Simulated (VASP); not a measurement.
Consider the following.

```xyz
2
Lattice="0.0000 3.2665 3.2527 3.2591 0.0000 3.2527 3.2591 3.2665 0.0000" Properties=species:S:1:pos:R:3 pbc="T T T"
Sn     0.0000     0.0000     0.0000
Sn     1.7168     1.6333     1.6263
```

Level of theory: PBE GGA with spin-orbit coupling, VASP's PBE PAW potentials (set 64) (plane waves; VASP). Run with 400 eV cut-off, 6×6×6 Γ-centred mesh, Gaussian smearing of 0.050 eV, potentials Sn_d.

Task: Give the force on each atom (eV/Å).

Result: 
| atom | Fx | Fy | Fz |
|---|---|---|---|
| Sn1 | 0.665 | 0.000 | 0.000 |
| Sn2 | -0.665 | 0.000 | 0.000 |

Task: Give the stress tensor in GPa (positive for a compressed cell).

Result: 
```
 2.62   0.00   0.00
 0.00   2.71  -1.97
 0.00  -1.97   2.83
```
The pressure is its mean diagonal, 2.72 GPa.

The compound is Sn in the diamond structure, grey tin, stable below 13 °C. The cell was not relaxed at this level, atoms are displaced from their ideal sites. The run is one of a series of settings (GGA_COMPAT = .FALSE., LSORBIT = .TRUE., MAGMOM = 0 0 0 0 0 0, program vasp_ncl against the base run), some of them coarse on purpose.
